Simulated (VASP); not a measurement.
# AsP (NiAs type) (P6_3/mmc) in VASP: further runs

AsP (NiAs type) is run at these levels: PBEsol; tasks: single point, relaxation of cell and atoms.

All numbers are computed with VASP 6.6.1; they aren't measurements. Logs are shortened: lines on timing, memory, paths and dates and some standing lists are left out, and cuts for length are marked.

## (1) The cell of the first run

It takes space group P6_3/mmc (No. 194, hexagonal). Conventional cell: a = 3.517 Å, b = 3.517 Å, c = 6.520 Å, α = 90.00°, β = 90.00°, γ = 120.00°. As (site symmetry -3m) has 6 P at 2.60 Å and 8 As at 3.26 to 3.52 Å within 3.6 Å. Within 3.6 Å of P (site symmetry -6m2) lie 6 As at 2.60 Å and 6 P at 3.52 Å.

## (2) Single point, PBEsol

INCAR

```
PREC = Accurate
ENCUT = 520
EDIFF = 1E-7
ISMEAR = -1
SIGMA = 0.05
LREAL = F
LASPH = T
NELM = 80
ALGO = Normal
ISIF = 2
LWAVE = F
LCHARG = F
GGA = PS
NBANDS = 18
```

KPOINTS

```
Automatic mesh
0
Gamma
  12 12 7
```

POSCAR

```
AsP
1.0
    3.5169831028      0.0000000000      0.0000000000
   -1.7584915514      3.0457967117      0.0000000000
    0.0000000000      0.0000000000      6.5197774633
As P
2 2
Direct
    0.0000000000      0.0000000000      0.0000000000
    0.0000000000      0.0000000000      0.5000000000
    0.3333333333      0.6666666667      0.2500000000
    0.6666666667      0.3333333333      0.7500000000
```

Potentials or basis: VASP PAW PBE potentials, release 64 (As, P).

On the command line:

```sh
$ cat potpaw_PBE.64/As/POTCAR potpaw_PBE.64/P/POTCAR > POTCAR
$ mpirun -np 1 vasp_std > vasp.out
```

OUTCAR:

```text
PREC = Accurate
   ENCUT = 520
   EDIFF = 1E-7
   ISMEAR = -1
   LREAL = F
   LASPH = T
   NELM = 80
   ISIF = 2
   GGA = PS

 ion  position               nearest neighbor table
   1  0.000  0.000  0.000-   3 2.60   4 2.60   3 2.60   4 2.60   4 2.60   3 2.60
   2  0.000  0.000  0.500-   3 2.60   4 2.60   3 2.60   4 2.60   4 2.60   3 2.60
   3  0.333  0.667  0.250-   1 2.60   2 2.60   1 2.60   2 2.60   1 2.60   2 2.60
   4  0.667  0.333  0.750-   1 2.60   2 2.60   1 2.60   2 2.60   1 2.60   2 2.60

  LATTYP: Found a hexagonal cell.
 ALAT       =     3.5169831028
 C/A-ratio  =     1.8537983473

  Lattice vectors:

 A1 = (   3.5169831028,   0.0000000000,   0.0000000000)
 A2 = (  -1.7584915514,   3.0457967117,   0.0000000000)
 A3 = (   0.0000000000,   0.0000000000,   6.5197774633)

Analysis of symmetry for initial positions (statically):
=====================================================================
 Subroutine PRICEL returns:
 Original cell was already a primitive cell.

 Routine SETGRP: Setting up the symmetry group for a
 hexagonal supercell.

 Subroutine GETGRP returns: Found 24 space group operations
 (whereof 12 operations were pure point group operations)
 out of a pool of 24 trial point group operations.

The static configuration has the point symmetry D_3d.
 The point group associated with its full space group is D_6h.

Analysis of symmetry for dynamics (positions and initial velocities):
=====================================================================
 Subroutine PRICEL returns:
 Original cell was already a primitive cell.

 Routine SETGRP: Setting up the symmetry group for a
 hexagonal supercell.

 Subroutine GETGRP returns: Found 24 space group operations
 (whereof 12 operations were pure point group operations)
 out of a pool of 24 trial point group operations.

The dynamic configuration has the point symmetry D_3d.
 The point group associated with its full space group is D_6h.

 Subroutine INISYM returns: Found 24 space group operations
 (whereof 12 operations are pure point group operations),
 and found     1 'primitive' translations

----------------------------------------------------------------------------------------

                                     Primitive cell

  volume of cell :      69.8400

  direct lattice vectors                    reciprocal lattice vectors
     3.516983103  0.000000000  0.000000000     0.284334605  0.164160661  0.000000000
    -1.758491551  3.045796712  0.000000000     0.000000000  0.328321321  0.000000000
     0.000000000  0.000000000  6.519777463     0.000000000  0.000000000  0.153379468

  length of vectors
     3.516983103  3.516983103  6.519777463     0.328321321  0.328321321  0.153379468

  position of ions in fractional coordinates (direct lattice)
     0.000000000  0.000000000  0.000000000
     0.000000000  0.000000000  0.500000000
     0.333333333  0.666666667  0.250000000
     0.666666667  0.333333333  0.750000000

  ion indices of the primitive-cell ions
   primitive index   ion index
                 1           1
                 2           2
                 3           3
                 4           4

----------------------------------------------------------------------------------------

 KPOINTS: Automatic mesh

Automatic generation of k-mesh.
 Grid dimensions read from file:
 generate k-points for:   12   12    7

 Generating k-lattice:

  Cartesian coordinates                     Fractional coordinates (reciprocal lattice)
     0.023694550  0.013680055  0.000000000     0.083333333  0.000000000  0.000000000
     0.000000000  0.027360110  0.000000000     0.000000000  0.083333333  0.000000000
     0.000000000  0.000000000  0.021911353     0.000000000  0.000000000  0.142857143

  Length of vectors
     0.027360110  0.027360110  0.021911353

  Shift w.r.t. Gamma in fractional coordinates (k-lattice)
     0.000000000  0.000000000  0.000000000

 Subroutine IBZKPT returns following result:
 ===========================================

 Found     76 irreducible k-points:

 Following reciprocal coordinates:
            Coordinates               Weight
  0.000000  0.000000  0.000000      1.000000
  0.083333  0.000000  0.000000      6.000000
  0.166667  0.000000  0.000000      6.000000
  0.250000  0.000000  0.000000      6.000000
  0.333333 -0.000000  0.000000      6.000000
  0.416667  0.000000  0.000000      6.000000
[... 16 lines left out ...]
  0.250000  0.000000  0.142857     12.000000
  0.333333 -0.000000  0.142857     12.000000
 [... further k-points ...]
   k-points           NKPTS =     76   k-points in BZ     NKDIM =     76   number of bands    NBANDS=     18
   number of dos      NEDOS =    301   number of ions     NIONS =      4
   total plane-waves  NPLWV =  37632
   dimension x,y,z NGX =    28 NGY =   28 NGZ =   48
   dimension x,y,z NGXF=    56 NGYF=   56 NGZF=   96
   ions per type =               2   2
   NGX,Y,Z   is equivalent  to a cutoff of  13.24, 13.24, 12.24 a.u.
   NGXF,Y,Z  is equivalent  to a cutoff of  26.47, 26.47, 24.48 a.u.
 SYSTEM =  unknown system
   PREC   = accura    normal or accurate (medium, high low for compatibility)
   ISTART =      0    job   : 0-new  1-cont  2-samecut
   ICHARG =      2    charge: 1-file 2-atom 10-const
   ISPIN  =      1    spin polarized calculation?
   LNONCOLLINEAR =      F non collinear calculations
   LSORBIT =      F    spin-orbit coupling
   LASPH  =      T    aspherical Exc in radial PAW
   ENCUT  =  520.0 eV  38.22 Ry    6.18 a.u.   6.54  6.54 12.12*2*pi/ulx,y,z
   NELM   =     80;   NELMIN=  2; NELMDL= -5     # of ELM steps
   EDIFF  = 0.1E-06   stopping-criterion for ELM
   LREAL  =      F    real-space projection
   EDIFFG = 0.1E-05   stopping-criterion for IOM
   NSW    =      0    number of steps for IOM
   IBRION =     -1    ionic relax: 0-MD 1-quasi-New 2-CG
   NFREE  =      0    steps in history (QN), initial steepest desc. (CG)
   ISIF   =      2    stress and relaxation
   ISYM   =      2    0-nonsym 1-usesym 2-fastsym
   POTIM  = 0.5000    time-step for ionic-motion
   TEBEG  =    0.0;   TEEND  =   0.0 temperature during run
   PSTRESS=    0.0 pullay stress
   NELECT =      20.0000    total number of electrons
   NUPDOWN=      -1.0000    fix difference up-down
   EMIN   =  10.00;   EMAX   =-10.00  energy-range for DOS
   EFERMI =   0.00;   METHOD = LEGACY
   ISMEAR =    -1;   SIGMA  =   0.05  broadening in eV -4-tet -1-fermi 0-gaus
   EFERMI_NEDOS =   21; number of points for ismear=-14 and -15
   IALGO  =     38    algorithm
   IMIX   =      4    mixing-type and parameters
     AMIX     =   0.40;   BMIX     =  1.00
     AMIX_MAG =   1.60;   BMIX_MAG =  1.00
  volume/ion in A,a.u.               =      17.46       117.83
  Fermi-wavevector in a.u.,A,eV,Ry     =   1.079071  2.039149 15.842556  1.164395
  Thomas-Fermi vector in A             =   2.215027
   LORBIT       =      0    0 simple, 1 ext, 2 COOP (PROOUT), +10 PAW based schemes
   GGA     = PS    functional components
   LHFCALC =     F    Hartree Fock is set to
   AEXX    =    0.0000 exact exchange contribution
   IVDW    =     0    specifies the selected vdW correction
   LEPSILON=     F    determine dielectric tensor
   LRPA    =     F    only Hartree local field effects (RPA)
 non-spin polarized calculation
  energy-cutoff  :      520.00
  volume of cell :       69.84
 maximum number of plane-waves:      1914
 NGX is ok and might be reduce to    28
   NGX = 13   NGY = 13   NGZ = 25

 number of electron      19.9999999 magnetization

 Free energy of the ion-electron system (eV)
  ---------------------------------------------------
  ext. energy  EPLUGINS =         0.00000000
  ---------------------------------------------------
  free energy    TOTEN  =       -20.78171305 eV

  energy without entropy =      -20.76714229  energy(sigma->0) =      -20.77442767

 E-fermi :   7.3910     XC(G=0): -10.8545

 val. band max:        7.3902143624   @ k =   0.4167   0.1667   0.4286
 cond. band min:       7.4051913130   @ k =   0.2500   0.2500   0.0000
 fundamental gap:      0.0149769507
 Fermi energy:         7.3910455512

 k-point     1 :       0.0000    0.0000    0.0000
  band No.  band energies     occupation
      1      -8.2954      2.00000
      2      -5.2380      2.00000
      3      -4.7834      2.00000
      4       3.0785      2.00000
      5       4.1379      2.00000
      6       5.5380      2.00000
[... 10 lines left out ...]
     17      13.1254      0.00000
     18      13.7124      0.00000

 k-point     2 :       0.0833    0.0000    0.0000
  band No.  band energies     occupation
      1      -8.1963      2.00000
      2      -5.1468      2.00000
      3      -4.6947      2.00000
      4       2.5571      2.00000
      5       4.2100      2.00000
      6       5.2260      2.00000
[... 10 lines left out ...]
     17      12.3258      0.00000
     18      13.0945      0.00000

 k-point     3 :       0.1667    0.0000    0.0000
  band No.  band energies     occupation
      1      -7.9011      2.00000
      2      -4.8778      2.00000
      3      -4.4358      2.00000
      4       1.3667      2.00000
      5       4.3236      2.00000
      6       4.3689      2.00000
[... 10 lines left out ...]
     17      12.6020      0.00000
     18      13.0801      0.00000

 k-point     4 :       0.2500    0.0000    0.0000
  band No.  band energies     occupation
      1      -7.4166      2.00000
      2      -4.4483      2.00000
      3      -4.0377      2.00000
      4      -0.0169      2.00000
      5       2.9948      2.00000
      6       3.7156      2.00000
[... 10 lines left out ...]
     17      13.5662      0.00000
     18      14.3609      0.00000

 k-point     5 :       0.3333   -0.0000    0.0000
  band No.  band energies     occupation
      1      -6.7617      2.00000
      2      -3.9030      2.00000
      3      -3.6222      2.00000
      4      -1.2573      2.00000
      5       1.7172      2.00000
      6       2.3596      2.00000
[... 10 lines left out ...]
     17      14.0070      0.00000
     18      14.9633      0.00000

 k-point     6 :       0.4167    0.0000    0.0000
  band No.  band energies     occupation
      1      -5.9994      2.00000
      2      -3.6715      2.00000
      3      -3.3618      2.00000
      4      -1.7916      2.00000
      5       0.6247      2.00000
      6       1.2856      2.00000
[... 10 lines left out ...]
     17      14.1046      0.00000
     18      14.3947      0.00000

 k-point     7 :       0.5000    0.0000    0.0000
  band No.  band energies     occupation
      1      -5.4983      2.00000
      2      -4.0779      2.00000
      3      -3.1042      2.00000
      4      -1.6622      2.00000
      5       0.0891      2.00000
      6       0.8467      2.00000
[... 10 lines left out ...]
     17      13.9250      0.00000
     18      14.3860      0.00000

 k-point     8 :       0.0833    0.0833    0.0000
  band No.  band energies     occupation
      1      -7.9991      2.00000
      2      -4.9667      2.00000
      3      -4.5206      2.00000
      4       1.7409      2.00000
      5       4.2671      2.00000
      6       4.3403      2.00000
[... 10 lines left out ...]
     17      12.1653      0.00000
     18      13.0609      0.00000
[... 229 lines left out ...]
     17      14.5925      0.00000
     18      14.5925      0.00000

 k-point    20 :       0.0000    0.0000    0.1429
  band No.  band energies     occupation
      1      -8.2278      2.00000
      2      -5.8988      2.00000
      3      -4.0014      2.00000
      4       2.1886      2.00000
      5       4.8936      2.00000
      6       5.5888      2.00000
[... 10 lines left out ...]
     17      13.0659      0.00000
     18      13.9206      0.00000

 k-point    21 :       0.0833    0.0000    0.1429
  band No.  band energies     occupation
      1      -8.1288      2.00000
      2      -5.8054      2.00000
      3      -3.9168      2.00000
      4       1.9915      2.00000
      5       4.2821      2.00000
      6       5.2818      2.00000
[... 10 lines left out ...]
     17      12.5878      0.00000
     18      13.2738      0.00000

 k-point    22 :       0.1667    0.0000    0.1429
  band No.  band energies     occupation
      1      -7.8340      2.00000
      2      -5.5291      2.00000
      3      -3.6720      2.00000
      4       1.2048      2.00000
      5       3.6679      2.00000
      6       4.5298      2.00000
[... 10 lines left out ...]
     17      13.0902      0.00000
     18      13.2504      0.00000

 k-point    23 :       0.2500    0.0000    0.1429
  band No.  band energies     occupation
      1      -7.3503      2.00000
      2      -5.0853      2.00000
      3      -3.3070      2.00000
      4      -0.0337      2.00000
      5       2.6109      2.00000
      6       4.1441      2.00000
[... 10 lines left out ...]
     17      13.7170      0.00000
     18      14.5148      0.00000

 k-point    24 :       0.3333   -0.0000    0.1429
  band No.  band energies     occupation
      1      -6.6969      2.00000
      2      -4.5195      2.00000
      3      -2.9755      2.00000
      4      -1.2220      2.00000
      5       1.3871      2.00000
      6       2.8590      2.00000
[... 10 lines left out ...]
     17      13.7941      0.00000
     18      15.4189      0.00000

 [... further k-points ...]

------------------------ aborting loop because EDIFF is reached ----------------------------------------

  FORCE on cell =-STRESS in cart. coord.  units (eV):
  Direction    XX          YY          ZZ          XY          YZ          ZX
  --------------------------------------------------------------------------------------
  -------------------------------------------------------------------------------------
  Total        0.1065987      0.1065987      0.1524850      0.0000000      0.0000000      0.0000000
  in kB        2.4454493      2.4454493      3.4981130      0.0000000      0.0000000      0.0000000
  external PRESSURE =       2.7963372 kB  Pullay stress =       0.0000000 kB

 VOLUME and BASIS-vectors are now :
 -----------------------------------------------------------------------------
  energy-cutoff  :      520.00
  volume of cell :       69.84
      direct lattice vectors                 reciprocal lattice vectors
     3.516983103  0.000000000  0.000000000     0.284334605  0.164160661  0.000000000
    -1.758491551  3.045796712  0.000000000     0.000000000  0.328321321  0.000000000
     0.000000000  0.000000000  6.519777463     0.000000000  0.000000000  0.153379468

 POSITION                                       TOTAL-FORCE (eV/Angst)
 -----------------------------------------------------------------------------------
      0.00000      0.00000      0.00000        -0.000000      0.000000      0.000000
      0.00000      0.00000      3.25989        -0.000000      0.000000      0.000000
     -0.00000      2.03053      1.62994         0.000000     -0.000000     -0.000000
      1.75849      1.01527      4.88983        -0.000000      0.000000      0.000000
 -----------------------------------------------------------------------------------
    total drift:                                0.000000     -0.000000     -0.000000

  FREE ENERGIE OF THE ION-ELECTRON SYSTEM (eV)
  ---------------------------------------------------
  free  energy   TOTEN  =       -20.7817130512 eV

  energy  without entropy=      -20.7671422910  energy(sigma->0) =      -20.77442767
```

Run time: 38 s. Hardware: 1 thread of Intel Xeon 6975P-C (Granite Rapids), shared host; peak memory 0.23 GiB.

Results:

| Item | Value |
| --- | --- |
| Free energy | -20.7817 eV |
| Pressure | 0.3 GPa |
| Band gap on the k mesh | zero (bands 10 and 11 overlap by 1.82 eV) |

Caveat: the PAW data sets were made with another functional, which shifts forces and pressure a little.

[end of part 1 of 2]
